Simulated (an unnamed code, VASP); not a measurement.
# Au12N (Au(111)) in two plane-wave programs

Aim: how closely do two programs agree when they are given the same cell, functional and k mesh? The structure shown is the end of the VASP relaxation below.

Program: the unnamed code. Level of theory: plane waves, with VASP 6.6.1 beside it; single point at PBEsol. Results are calculated unless marked as measured.

### 1. The starting structure

The cell holds 13 atoms: 12 Au and 1 N. Cell: a = 5.772 Å, b = 5.772 Å, c = 19.713 Å, α = 90.0°, β = 90.0°, γ = 60.0°. It derives from Au. As first built, before any earlier steps moved the atoms: N over the bridge site of Au(111). Vacuum lies along c.

### 2. VASP: relaxation, PBEsol

This run makes the geometry at which the two programs are then compared.

Lines of VASP's logs that name or quote its potential files are left out.

The input, INCAR:

```
SYSTEM = Au12N
PREC = Normal
ENCUT = 440
EDIFF = 1E-05
NELM = 120
ISMEAR = 1
SIGMA = 0.15
LREAL = Auto
ALGO = Fast
GGA = PS
NBANDS = 84
LASPH = .TRUE.
LORBIT = 11
LWAVE = .FALSE.
LCHARG = .FALSE.
KPAR = 4
IBRION = 2
NSW = 50
ISIF = 2
EDIFFG = -0.03
POTIM = 0.25
MAXMIX = 40
IDIPOL = 3
LDIPOL = .TRUE.
DIPOL = 0.5 0.5 0.517
```

The input, POSCAR:

```
Au12N
1.0
    5.7719334496      0.0000000000      0.0000000000
    2.8859667248      4.9986409963      0.0000000000
    0.0000000000      0.0000000000     19.7127639270
Au N
12 1
Selective dynamics
Direct
    0.1666666700      0.1666666700      0.3804641500  F F F
    0.6666666700      0.1666666700      0.3804641500  F F F
    0.1666666700      0.6666666700      0.3804641500  F F F
    0.6666666700      0.6666666700      0.3804641500  F F F
    0.8335530775      0.3333489101      0.5018231112  T T T
    0.3330980024      0.3333489101      0.5018231112  T T T
    0.8344182264      0.8311635372      0.5015144167  T T T
    0.3323789907      0.8352420086      0.4986924925  T T T
    0.0078736359      0.9592084263      0.6234846795  T T T
    0.5329179378      0.9592084263      0.6234846795  T T T
    0.0110729818      0.4778540364      0.6296785193  T T T
    0.5113604521      0.4772790958      0.6164324648  T T T
    0.1925487744      0.1149024511      0.6769625147  T T T
```

The input, KPOINTS:

```
Automatic mesh
0
Gamma
6 6 1
0 0 0
```

PAW data sets: Au and N (PBE family, release 64).

Run with:

```
$ mpirun -np 4 vasp_std
```

Numbers of over 12 decimals in the logs are rounded to 6 here.

Log:

```text
[banner, memory and clock lines left out]
running    4 mpi-ranks, on    1 nodes
 distrk:  each k-point on    1 cores,    4 groups
 distr:  one band on    1 cores,    1 groups

 POSCAR found type information on POSCAR AuN
 POSCAR found :  2 types and      13 ions
|                                                                             |
|               ----> ADVICE to this user running VASP <----                  |
|                                                                             |
|     You enforced a specific xc type in the INCAR file but a different       |
|     [... a line on the potential file left out ...]
|     I HOPE YOU KNOW WHAT YOU ARE DOING!                                     |
|                                                                             |

 LDA part: xc-table for (Slater+PW92), standard interpolation
 POSCAR, INCAR and KPOINTS ok, starting setup
 FFT: planning ... GRIDC
 FFT: planning ... GRID_SOFT
 FFT: planning ... GRID
 WAVECAR not read
 entering main loop
       N       E                     dE             d eps       ncg     rms          rms(c)
DAV:   1     0.881328119113E+03    0.88133E+03   -0.56197E+04  2184   0.122E+03
DAV:   2     0.258802738492E+01   -0.87874E+03   -0.81722E+03  2540   0.274E+02
DAV:   3    -0.546168235881E+02   -0.57205E+02   -0.55056E+02  2500   0.650E+01
DAV:   4    -0.562877922107E+02   -0.16710E+01   -0.16598E+01  2520   0.116E+01
DAV:   5    -0.563393945283E+02   -0.51602E-01   -0.51545E-01  2644   0.200E+00    0.331E+01
RMM:   6    -0.525452609308E+02    0.37941E+01   -0.18806E+01  2194   0.144E+01    0.242E+01
RMM:   7    -0.572658100572E+02   -0.47205E+01   -0.13865E+01  2185   0.927E+00    0.252E+01
RMM:   8    -0.514883139014E+02    0.57775E+01   -0.66401E+00  2191   0.723E+00    0.102E+01
RMM:   9    -0.498128703953E+02    0.16754E+01   -0.20252E+00  2191   0.417E+00    0.239E+00
RMM:  10    -0.497989465872E+02    0.13924E-01   -0.46962E-01  2201   0.202E+00    0.205E+00
RMM:  11    -0.497612961957E+02    0.37650E-01   -0.54725E-02  2198   0.700E-01    0.546E-01
RMM:  12    -0.497553155835E+02    0.59806E-02   -0.17707E-02  2199   0.416E-01    0.287E-01
RMM:  13    -0.497556137542E+02   -0.29817E-03   -0.57797E-03  2250   0.211E-01    0.120E-01
RMM:  14    -0.497562033558E+02   -0.58960E-03   -0.13160E-03  2380   0.935E-02    0.564E-02
RMM:  15    -0.497566997534E+02   -0.49640E-03   -0.26271E-04  2262   0.462E-02    0.216E-02
RMM:  16    -0.497568422144E+02   -0.14246E-03   -0.90112E-05  1817   0.229E-02    0.135E-02
RMM:  17    -0.497570182427E+02   -0.17603E-03   -0.48421E-05  1540   0.152E-02    0.929E-03
RMM:  18    -0.497570885797E+02   -0.70337E-04   -0.25822E-05  1413   0.104E-02    0.536E-03
RMM:  19    -0.497571065194E+02   -0.17940E-04   -0.76056E-06  1309   0.624E-03    0.315E-03
RMM:  20    -0.497571260043E+02   -0.19485E-04   -0.12600E-05  1301   0.651E-03    0.245E-03
RMM:  21    -0.497571280909E+02   -0.20866E-05   -0.18327E-06   833   0.339E-03
   1 F= -.49757128E+02 E0= -.49758536E+02  d E =-.497571E+02
[... from here on, the cycles between the ionic steps are left out ...]
   2 F= -.49766424E+02 E0= -.49767792E+02  d E =-.929578E-02
  12 F= -.49814763E+02 E0= -.49815913E+02  d E =-.308952E-02
  13 F= -.49815348E+02 E0= -.49816475E+02  d E =-.367521E-02
  14 F= -.49817210E+02 E0= -.49818293E+02  d E =-.186182E-02
  15 F= -.49817213E+02 E0= -.49818298E+02  d E =-.186502E-02
  16 F= -.49817790E+02 E0= -.49818910E+02  d E =-.576224E-03
  17 F= -.49817909E+02 E0= -.49819046E+02  d E =-.695783E-03
  18 F= -.49817902E+02 E0= -.49819034E+02  d E =-.688304E-03
  19 F= -.49817914E+02 E0= -.49819050E+02  d E =-.700547E-03
  20 F= -.49818273E+02 E0= -.49819416E+02  d E =-.359512E-03
  21 F= -.49818310E+02 E0= -.49819455E+02  d E =-.395748E-03
  22 F= -.49818369E+02 E0= -.49819517E+02  d E =-.455028E-03
  23 F= -.49818348E+02 E0= -.49819495E+02  d E =-.434245E-03
  24 F= -.49818365E+02 E0= -.49819513E+02  d E =-.450890E-03
 curvature:  -0.14 expect dE=-0.197E-04 dE for cont linesearch -0.113E-08
 trial: gam= 0.77040 g(F)=  0.140E-03 g(S)=  0.000E+00 ort = 0.150E-05 (trialstep = 0.275E+01)
 search vector abs. value=  0.308E-03
 bond charge predicted
       N       E                     dE             d eps       ncg     rms          rms(c)
DAV:   1    -0.498184280378E+02   -0.67401E-04   -0.34838E-01  2200   0.170E+00    0.464E-02
RMM:   2    -0.498186153681E+02   -0.18733E-03   -0.26116E-03  2189   0.226E-01    0.211E-02
RMM:   3    -0.498186515581E+02   -0.36190E-04   -0.44267E-04  2226   0.882E-02    0.205E-02
RMM:   4    -0.498187172281E+02   -0.65670E-04   -0.85891E-05  2108   0.371E-02    0.237E-02
RMM:   5    -0.498187207333E+02   -0.35052E-05   -0.23045E-05  1354   0.187E-02
  25 F= -.49818721E+02 E0= -.49819846E+02  d E =-.355926E-03
 trial-energy change:   -0.000356  1 .order   -0.000291   -0.000388   -0.000194
 step:   3.5243(harm=  5.5189)  dis= 0.00779  next Energy=   -49.818749 (dE=-0.385E-03)
 reached required accuracy - stopping structural energy minimisation
```

OUTCAR, selected parts (step 2):

```text
ion  position               nearest neighbor table
   1  0.167  0.167  0.380-   8 2.86   3 2.89   3 2.89   4 2.89   4 2.89   2 2.89   2 2.89   6 2.91
                             5 2.91
   2  0.667  0.167  0.380-   4 2.89   3 2.89   4 2.89   3 2.89   1 2.89   1 2.89   5 2.92   6 2.92
                             7 2.92
   3  0.167  0.667  0.380-   8 2.87   1 2.89   1 2.89   2 2.89   2 2.89   4 2.89   4 2.89   7 2.91
                             6 2.92
   4  0.667  0.667  0.380-   8 2.87   2 2.89   1 2.89   2 2.89   1 2.89   3 2.89   3 2.89   7 2.91
                             5 2.92
   5  0.834  0.333  0.502-  12 2.78   7 2.88   8 2.88   6 2.88   6 2.89   8 2.90   7 2.90   1 2.91
                             4 2.92   2 2.92  11 2.99   9 3.04
   6  0.333  0.333  0.502-  12 2.78   7 2.88   8 2.88   5 2.88   5 2.89   8 2.90   7 2.90   1 2.91
                             3 2.92   2 2.92  11 2.99  10 3.04
   7  0.834  0.831  0.502-  10 2.84   9 2.84   5 2.88   6 2.88   8 2.89   8 2.89   6 2.90   5 2.90
                             4 2.91   3 2.91   2 2.92  11 3.08
   8  0.332  0.835  0.499-   1 2.86   3 2.87   4 2.87   5 2.88   6 2.88   7 2.89   7 2.89   5 2.90
                             6 2.90  12 2.93   9 2.95  10 2.95
   9  0.008  0.959  0.623-  13 2.00  10 2.74  11 2.77   7 2.84  12 2.85  12 2.93   8 2.95  11 3.01
                            10 3.03   5 3.04
  10  0.533  0.959  0.623-  13 2.00   9 2.74  11 2.77   7 2.84  12 2.85  12 2.93   8 2.95  11 3.01
                             9 3.03   6 3.04
  11  0.011  0.478  0.630-  13 2.04  10 2.77   9 2.77  12 2.90  12 2.90   6 2.99   5 2.99   9 3.01
                            10 3.01   7 3.08
  12  0.511  0.477  0.616-   5 2.78   6 2.78  10 2.85   9 2.85  11 2.90  11 2.90   8 2.93   9 2.93
                            10 2.93
  13  0.193  0.115  0.677-   9 2.00  10 2.00  11 2.04

  LATTYP: Found a hexagonal cell.
 ALAT       =     5.7719334496
 C/A-ratio  =     3.4152791433

 Subroutine GETGRP returns: Found  2 space group operations
 (whereof  1 operations were pure point group operations)

The static configuration has the point symmetry C_1 .
 The point group associated with its full space group is C_1h.

 Found     13 irreducible k-points:

   k-points           NKPTS =     13   k-points in BZ     NKDIM =     13   number of bands    NBANDS=     84

   dimension x,y,z NGX =    30 NGY =   30 NGZ =  108
   dimension x,y,z NGXF=    60 NGYF=   60 NGZF=  216

   ENCUT  =  440.0 eV  32.34 Ry    5.69 a.u.   9.87  9.87 33.72*2*pi/ulx,y,z

   NELECT =     137.0000    total number of electrons

 k-points in reciprocal lattice and weights: Automatic mesh
   0.00000000  0.00000000  0.00000000       0.028
   0.16666667  0.00000000  0.00000000       0.111
   0.00000000  0.16666667  0.00000000       0.056
   0.33333333  0.00000000  0.00000000       0.111
   0.00000000  0.33333333  0.00000000       0.056
   0.50000000  0.00000000  0.00000000       0.056
   0.00000000  0.50000000  0.00000000       0.028
   0.33333333  0.16666667  0.00000000       0.056
   0.16666667  0.33333333  0.00000000       0.111
   0.50000000  0.16666667  0.00000000       0.111
   0.33333333  0.50000000  0.00000000       0.111
  -0.16666667  0.33333333  0.00000000       0.111
  -0.33333333  0.33333333  0.00000000       0.056

 dipolmoment           0.000000      0.000000      0.080426 electrons x Angstroem

 average (electrostatic) potential at core
       1 -73.1979       2 -73.1140       3 -73.1164       4 -73.1164       5 -73.4189
       6 -73.4189       7 -73.4275       8 -73.4202       9 -73.6433      10 -73.6433
      11 -73.6483      12 -73.1601      13 -69.4684

 E-fermi :  -0.0617

 k-point     1 :       0.0000    0.0000    0.0000
  band No.  band energies     occupation
    ...
     63      -1.6356      2.00000
     64      -1.5284      2.00000
     65      -1.1368      2.00000
     66      -0.7104      2.00000
     67      -0.6951      2.00000
     68       0.2108     -0.02762
     69       0.2438     -0.01418
     70       0.3562     -0.00059
     71       0.7029     -0.00000
     72       1.0856     -0.00000
    ...

 k-point     2 :       0.1667    0.0000    0.0000
  band No.  band energies     occupation
    ...
     64      -1.6914      2.00000
     65      -1.1864      2.00000
     66      -0.8635      2.00000
     67      -0.7818      2.00000
     68      -0.7572      2.00000
     69       0.1157     -0.07033
     70       0.1204     -0.07088
     71       0.4703     -0.00001
     72       1.2335     -0.00000
     73       1.3158     -0.00000
    ...

 k-point     3 :       0.0000    0.1667    0.0000
  band No.  band energies     occupation
    ...
     64      -1.7355      2.00000
     65      -1.1768      2.00000
     66      -0.8512      2.00000
     67      -0.7790      2.00000
     68      -0.7549      2.00000
     69       0.1196     -0.07084
     70       0.1215     -0.07091
     71       0.4721     -0.00001
     72       1.2266     -0.00000
     73       1.2899     -0.00000
    ...

  Total       -8.0417842     -8.3594283      0.0412438      0.0000000      0.4210907      0.0000000
  in kB      -22.6538600    -23.5486697      0.1161847      0.0000000      1.1862204      0.0000000
  external PRESSURE =     -15.3621150 kB  Pullay stress =       0.0000000 kB

  energy-cutoff  :      440.00
  volume of cell :      568.75
      direct lattice vectors                 reciprocal lattice vectors
     5.771933450  0.000000000  0.000000000     0.173252171 -0.100027187  0.000000000
     2.885966725  4.998640996  0.000000000     0.000000000  0.200054375  0.000000000
     0.000000000  0.000000000 19.712763927     0.000000000  0.000000000  0.050728554

 POSITION                                       TOTAL-FORCE (eV/Angst)
 -----------------------------------------------------------------------------------
      1.44298      0.83311      7.50000         0.000000     -0.017589     -0.005863
      4.32895      0.83311      7.50000        -0.000000     -0.077741     -0.010311
      2.88597      3.33243      7.50000        -0.066431      0.004419      0.015715
      5.77193      3.33243      7.50000         0.066431      0.004419      0.015715
      5.77940      1.59217      9.86797         0.016017      0.014397     -0.008636
      2.87850      1.59217      9.86797        -0.016017      0.014397     -0.008636
      7.21492      4.09392      9.95956         0.000000     -0.001043     -0.006855
      4.32895      4.10782      9.87449         0.000000     -0.008579      0.005222
      2.82196      4.84857     12.33221         0.016928      0.018635      0.000172
      5.83594      4.84857     12.33221        -0.016928      0.018635      0.000172
      1.44298      2.46108     12.32738         0.000000      0.011980      0.000586
      4.32895      2.38581     12.13004         0.000000      0.027915      0.010817
      1.44298      0.72243     13.35266         0.000000     -0.009845     -0.008098
 -----------------------------------------------------------------------------------
    total drift:                               -0.000023     -0.031937      0.046102

  FREE ENERGIE OF THE ION-ELECTRON SYSTEM (eV)
  ---------------------------------------------------
  free  energy   TOTEN  =       -49.8187207333 eV

  energy  without entropy=      -49.8220960912  energy(sigma->0) =      -49.81984585

 reached required accuracy - stopping structural energy minimisation

 vacuum level on the upper side and lower side of the slab         5.706         5.211

 total charge
# of ion       s       p       d       tot
------------------------------------------
    1        0.541   0.272   8.753   9.566
    2        0.557   0.269   8.740   9.565
    3        0.556   0.267   8.740   9.564
    4        0.556   0.267   8.740   9.564
    5        0.530   0.327   8.773   9.630
    6        0.530   0.327   8.773   9.630
    7        0.544   0.339   8.754   9.637
    8        0.526   0.326   8.774   9.626
    9        0.614   0.401   8.666   9.681
   10        0.614   0.401   8.666   9.681
   11        0.614   0.400   8.665   9.680
   12        0.509   0.290   8.799   9.597
   13        1.306   2.197   0.000   3.503
--------------------------------------------------
tot          7.998   6.084 104.841 118.922

[... 3 further parts left out ...]
```

CONTCAR:

```
Au12N
   1.00000000000000
     5.7719334495999997    0.0000000000000000    0.0000000000000000
     2.8859667247999998    4.9986409962999998    0.0000000000000000
     0.0000000000000000    0.0000000000000000   19.7127639270000010
  Au              N
    12     1
Selective dynamics
Direct
     0.1666666699999979    0.1666666699999979    0.3804641500000017   F   F   F
     0.6666666699999979    0.1666666699999979    0.3804641500000017   F   F   F
     0.1666666699999979    0.6666666699999979    0.3804641500000017   F   F   F
     0.6666666699999979    0.6666666699999979    0.3804641500000017   F   F   F
     0.8420325941366453    0.3185209427168960    0.5005876515831136   T   T   T
     0.3394464531464577    0.3185209427168960    0.5005876515831136   T   T   T
     0.8404962962476195    0.8190073975047527    0.5052341513496073   T   T   T
     0.3391064268984844    0.8217871362030303    0.5009185393305670   T   T   T
     0.0039210885720932    0.9699783231529263    0.6255952584571320   T   T   T
     0.5261005882749803    0.9699783231529263    0.6255952584571320   T   T   T
     0.0038254977456663    0.4923490045086605    0.6253502081816295   T   T   T
     0.5113539388294204    0.4772921223411595    0.6153393498404280   T   T   T
     0.1777370128865288    0.1445259741269478    0.6773609383017829   T   T   T
```

This run has no spin polarisation. Its electron count is odd, so without a moment it is a metal by construction. The PAW data sets were made with PBE, which is usual practice but a small mismatch for other functionals. The run keeps the 2 symmetry operations of its start, so it cannot find a distortion of lower symmetry.

(Part 1 of 2 ends here.)

[Lines on the potential files, build, host, timing and source positions are cut from VASP's logs without a mark.]

[Logs are printed without paths, hosts, clocks, repeated set-up lines and the standing remarks that a program may print on its own settings, such as how far it seeks lower states.]

[Hosts, paths, dates, database ids (printed as entryN), source tags and the programs' standing remarks are cut or masked in the printed files.]
